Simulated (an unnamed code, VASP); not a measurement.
# Cross-check of HfTe2 between VASP and the unnamed code, part 2 of 2

Aim: how closely do two programs agree when they are given the same cell, functional and k mesh? The cell is taken from a series of runs on this material, whose earlier steps may have relaxed, scaled, displaced or heated it; both programs get it as it stands.

VASP 6.6.1 and the unnamed code.

So far: Starting point; VASP: zone-centre phonons, PBEsol.

### Step 3. The unnamed code: zone-centre phonons, PBEsol

Level of this step: the unnamed code beside VASP: Kohn-Sham DFT, plane waves, PBEsol (unnamed code).

The unnamed code runs on its PAW soft_1 files.

The same cell, functional, mesh and smearing now go to the unnamed code, which takes its cutoff from its data sets.

Contents of input.yaml:

```yaml
crystal:
  lattice:
    - [3.8802843735, 0.0, 0.0]
    - [-1.9401421868, 3.3268205929, 0.0]
    - [0.0, 0.0, 30.424]
  atoms:
    - { symbol: Hf, position: [0.0, 0.0, 0.328687878] }
    - { symbol: Te, position: [0.3343308316, 0.6686616633, 0.3875196471] }
    - { symbol: Te, position: [0.6656691684, 0.3313383367, 0.2698561089] }
  periodic: [true, true, false]
kpoints:
  mp_grid: { grid: [12, 12, 1] }
hamiltonian:
  xc: pbesol
  pseudopotentials: { kind: paw, paw: { folder: soft_1 }, xc_functional: pbe }
scf:
  occupations: { method: methfessel_paxton, width: 0.2 }
output:
  eigenvalues: true
phonons:
  method: dfpt
```

Launch:

```console
dft run input.yaml --threads 4 --pin off --max-ram 16384MiB --backend cpu --events-out ev --progress --plain --runs-dir out
```

Numbers of over 12 decimals in the logs are rounded to 6 here.

The program printed:

```text
Warning: crystal.symmetry: narrowed to the stabiliser of the run's FFT grids — unitary ops 4 → 2. A phonons.method: dfpt run fills in the rows of the dynamical matrix that it does not solve by its symmetry operations, which is exact only for operations that map its FFT grids onto themselves: filled in by any other, the frequencies could depend on the order in which like atoms are typed, or, by more than the grids' own error, on where the crystal sits among the grids' points. Excluded: 2 operations. The run can therefore solve more perturbations, solve them on more k-points, or both, and cost more. [rest of the remark cut]
Engine: dft, aarch64-unknown-linux-gnu
Pseudopotentials: kind: paw
Pseudopotential: Hf, paw, valence charge 26, recommended cutoff 420 eV (normal), soft_1/Hf.paw
Pseudopotential: Te, paw, valence charge 16, recommended cutoff 420 eV (normal), soft_1/Te.paw
Functional definition: PBEsol
  exchange = pbesol_x
  correlation = pbesol_c
Crystal: 3 atoms, lattice volume = 392.744 Å³
Basis set: ecut = 420 eV, 7701 PW (Γ), exchange–correlation on 54×54×432 points (8 copies of the dense FFT grid, shifted against one another)
Bands: 35, of which v1, the nominal top of the filled ones, is band 29 counted from 1 (28 counted from 0)
Symmetry: 4 space group operations
k-points: 43 of 144 (irreducible under 2 space group operations, time reversal used)
Non-local potential: Hf, projectors of the file, l = 0: 3, l = 1: 2, l = 2: 2, l = 3: 3
Non-local potential: Te, projectors of the file, l = 0: 2, l = 1: 2, l = 2: 2, l = 3: 1
PAW form: soft (Blöchl's): semilocal exchange-correlation on the pseudo side does not see the compensation charge
PAW frozen core: Hf, regenerated for the run's functional, and the local potential with it (the file was generated under x = pbe(κ = 0.804, μ = 0.219515), c = pbe(β = 0.066725))
PAW frozen core: Te, regenerated for the run's functional, and the local potential with it (the file was generated under x = pbe(κ = 0.804, μ = 0.219515), c = pbe(β = 0.066725))
PAW one-centre angular grid: Hf, 590 points (default); XC on 64 Gauss nodes
PAW one-centre angular grid: Te, 590 points (default); XC on 64 Gauss nodes
Initial density: superposition of atomic densities (neutral atoms: chi_scale 0, normalization atom)
Initial wavefunctions: pseudopotential atomic-orbital guess
Functional: x = pbesol(κ = 0.804, μ = 0.123457), c = pbesol(β = 0.046)
iter 1 solved again at ethr=1.70e-3 eV; its pass at ethr=3.10e-3 eV (dr2=9.83e-1 eV) is discarded
SCF iter   1: F=—  HF=-29404.593298 eV  |F-HF|=—  |Δ(HF+E_count)|=         —  Δρ=1.31e-2  dr2=1.00e0  ethr=1.70e-3  ⟨swp⟩=1.3  Hψ=11301  notcnv=0
preconditioner: auto → LDOS  [metal: Δε(μ)=0.018 eV  Ē_g=11.179 eV  σ=0.200 eV  W_gap=0.07  n_scr=56 (ndim 8)  ℏωp=10.3 eV  f_vac=0.748  D(μ)=0.95/eV (n_scr^D=6)  β→1.0]
SCF iter   2: F=—  HF=-29404.556554 eV  |F-HF|=—  |Δ(HF+E_count)|=   3.67e-2  S|Δr|=    0.00e0  Δρ=8.64e-3  dr2=9.42e-1  ethr=1.70e-3  ⟨swp⟩=4.3  Hψ=4462  notcnv=0  defer=20
SCF iter   3: F=—  HF=-29404.350824 eV  |F-HF|=—  |Δ(HF+E_count)|=   2.06e-1  S|Δr|=    0.00e0  Δρ=3.18e-3  dr2=1.83e-1  ethr=1.62e-3  ⟨swp⟩=3.7  Hψ=3707  notcnv=0  defer=44
SCF iter   4: F=—  HF=-29404.316064 eV  |F-HF|=—  |Δ(HF+E_count)|=   3.48e-2  S|Δr|=    0.00e0  Δρ=1.16e-3  dr2=6.46e-3  ethr=3.15e-4  ⟨swp⟩=2.8  Hψ=2501  notcnv=0  defer=45
SCF iter   5: F=—  HF=-29404.314985 eV  |F-HF|=—  |Δ(HF+E_count)|=   1.08e-3  S|Δr|=    0.00e0  Δρ=2.72e-4  dr2=2.09e-4  ethr=1.11e-5  ⟨swp⟩=3.0  Hψ=3140  notcnv=0  defer=45
SCF iter   6: F=—  HF=-29404.315031 eV  |F-HF|=—  |Δ(HF+E_count)|=   4.61e-5  S|Δr|=    0.00e0  Δρ=9.17e-5  dr2=4.00e-5  ethr=3.60e-7  ⟨swp⟩=3.3  Hψ=3283  notcnv=0  defer=45
SCF iter   7: F=—  HF=-29404.315023 eV  |F-HF|=—  |Δ(HF+E_count)|=   8.22e-6  S|Δr|=    0.00e0  Δρ=3.31e-5  dr2=2.06e-6  ethr=6.90e-8  ⟨swp⟩=2.9  Hψ=3128  notcnv=0  defer=45
SCF iter   8: F=—  HF=-29404.315114 eV  |F-HF|=—  |Δ(HF+E_count)|=   9.19e-5  S|Δr|=    0.00e0  Δρ=7.94e-6  dr2=1.49e-7  ethr=3.55e-9  ⟨swp⟩=3.6  Hψ=3634  notcnv=0  defer=45
SCF iter   9: F=—  HF=-29404.315115 eV  |F-HF|=—  |Δ(HF+E_count)|=   9.18e-7  S|Δr|=    0.00e0  Δρ=1.03e-6  dr2=3.71e-9  ethr=2.57e-10  ⟨swp⟩=2.9  Hψ=2776  notcnv=0  defer=45
SCF iter  10: F=—  HF=-29404.315115 eV  |F-HF|=—  |Δ(HF+E_count)|=   3.75e-8  S|Δr|=    0.00e0  Δρ=2.02e-7  dr2=1.44e-10  ethr=6.40e-12  ⟨swp⟩=3.4  Hψ=3436  notcnv=0  defer=45
SCF iter  11: F=—  HF=-29404.315115 eV  |F-HF|=—  |Δ(HF+E_count)|=   3.38e-9  S|Δr|=    0.00e0  Δρ=6.51e-8  dr2=1.78e-11  ethr=1.00e-12  ⟨swp⟩=3.1  Hψ=3026  notcnv=0  defer=45
SCF iter  12: F=-29404.315115 eV  HF=-29404.315115 eV  |F-HF|=2.00e-10  |Δ(HF+E_count)|=  6.69e-10  S|Δr|=    0.00e0  Δρ=1.61e-8  dr2=1.05e-12  ethr=1.00e-12  ⟨swp⟩=22.2  Hψ=11749  notcnv=0
SCF 1 converged in 12 iterations: F = -29404.315115 eV  dr2 = 1.05e-12
  greatest PAW one-centre occupation: 0.998 electrons in one spin orbital (limit 2), on the Hf atom at site 0 (counted from 0), in its partial waves of l = 3
DFPT response loops at Γ: preconditioner auto → none (partly filled bands, converged f_vac=0.755); β = 0.50; Broyden in place of MSR1
SCF converged after 12 iterations
Stability not checked: this state was not tested for a lower state beside it, because cold or Methfessel-Paxton smearing, or corrected tetrahedra, fill the levels in a way that the test cannot read (fill_not_monotonic; see scf.lower_state_search)
Free energy (F): -29404.315115 eV
Harris-Foulkes:  -29404.315115 eV  (|F-HF|=2.00e-10)
Internal energy: -29404.315584 eV  (E = F + TS)
E sigma→0 (E₀):  -29404.315233 eV
Entropy (-TS):   0.000468 eV (0.156 meV/atom)
Fermi energy:    -4.759004 eV
--- Per-component energies (eV) ---
  E_band       = -1566.198616
  E_kinetic    = 752.507838
  E_local      = -151313.425988  (includes V_loc(G=0)·N_el)
  E_nonlocal   = 204.780547
  E_hartree    = 75052.482522
  E_xc         = -506.520628
  E_vxc        = -457.045087  (∫ρ·V_xc dr)
  E_paw        = -16765.704611  (= ΣΔE_a)
  E_vpaw       = -857.981159  (= ΣTr[D̂ρ^β])
  E_aug_tail   = 0.000274  (compensation charges beyond the density's cutoff)
  E_ewald      = 63169.563784
  E_core_change = 2.000679  (= ΣΔE_core)
  E_smearing   = 0.000468  (= −TS)
  E_closure    = -0.000000  (closes the sum)
  Σ components = -29404.315115   (vs F -29404.315115, Δ=0.00e0)
--- Band table (eV; the first three rows and the last of 43) ---
  k-point 0: bands = [... 25 lower, -6.6020, -6.3234, -4.1694, -4.0961, -3.8292, -3.7557, -3.6808, -0.7822 (-0.7831°), ... 2 higher]
  k-point 1: bands = [... 25 lower, -6.6524, -6.0048, -4.9916, -4.6291, -3.8231, -3.3046, -3.3006, -0.9190 (-0.9190°), ... 2 higher]
  k-point 2: bands = [... 25 lower, -6.6137, -6.2743, -5.7968, -5.1533, -4.0290, -2.9719, -2.8199, -1.3861 (-1.3861°), ... 2 higher]
  k-point 42: bands = [... 25 lower, -7.6298, -7.3693, -7.2243, -6.5674, -3.2187, -3.0397, -2.0237, -1.4631, ... 2 higher]
  ° read free of the cell's end (the report's vacuum.weakly_bound_levels)
--- Phonons (Γ-DFPT): 9 representative perturbations + reference, on 43 of 144 k-points (Σ response iterations 42) ---
  ASR residual: 2.120e-5 → 0.000e0 eV/Å²; symmetrization residual: 3.105e-5 eV/Å²
  The last average, over the group as it would stand without the narrowing to the FFT grids, took up to 9.216e-6 eV/Å² of the zone centre's force constants
  ASR residual per site (eV/Å²): 2.12e-5 2.11e-5 1.69e-5
  Γ frequencies (cm⁻¹): 0.00 0.00 0.00 100.89 100.91 101.99 102.88 144.45 183.68
  non-analytic LO–TO correction: not included (Born effective charges unavailable; polar crystals: no LO–TO splitting at Γ)
```

Wall time 3.3 min (4 threads of Arm Neoverse V1, shared host); peak memory 2.1 GiB.

The column dr2 measures how far the density is from self-consistency, as an energy; F and HF (Harris–Foulkes) agree once it is small.

### Step 4. Comparison

Known differences besides the potentials themselves: the unnamed code cuts the interaction across the vacuum, VASP repeats the sheet without a dipole correction; the data sets hold 58 valence electrons in the unnamed code (on its PAW soft_1 files) and 22 in VASP; the cutoff is 420 eV in the unnamed code and 500 eV in VASP; the unnamed code makes its cores anew for this functional, VASP keeps those of its PBE data sets. Total energies have different zeros and are not compared.

Compared:

```
                  quantity  unnamed  VASP  difference
optical mode 1 to 2 (cm⁻¹)   100.9  100.8     +0.13 %
     optical mode 3 (cm⁻¹)   102.0  101.6     +0.38 %
     optical mode 4 (cm⁻¹)   102.9  102.4     +0.49 %
     optical mode 5 (cm⁻¹)   144.4  144.6     -0.14 %
     optical mode 6 (cm⁻¹)   183.7  183.4     +0.15 %
```

Modes are paired by rising frequency, not by their patterns, so a pair may set unlike modes beside each other; they are those without the splitting of longitudinal modes. Where the cell holds vacuum, a pressure given here is an average over it and none of the material.

### Step 5. Results

```json
{
  "r.m.s. difference of the optical zone-centre modes, each program's sorted by frequency (zone-centre phonons, PBEsol)": "0.30 cm⁻¹"
}
```

The r.m.s. difference of the optical zone-centre modes, each program's sorted by frequency is 0.30 cm⁻¹ (zone-centre phonons, PBEsol). The data sets hold unlike numbers of valence electrons (58 in the unnamed code and 22 in VASP), so part of the differences may come from the potentials. Such differences can come from data sets, numerical settings and the points named under the comparisons, not from the functional's error against experiment.

[Lines on the potential files, build, host, timing and source positions are cut from VASP's logs without a mark.]

[Logs are printed without paths, hosts, clocks, repeated set-up lines and the standing remarks that a program may print on its own settings, such as how far it seeks lower states.]

[Hosts, paths, dates, database ids (printed as entryN), source tags and the programs' standing remarks are cut or masked in the printed files.]

[VASP runs that did not converge can be left out without a line of their own.]
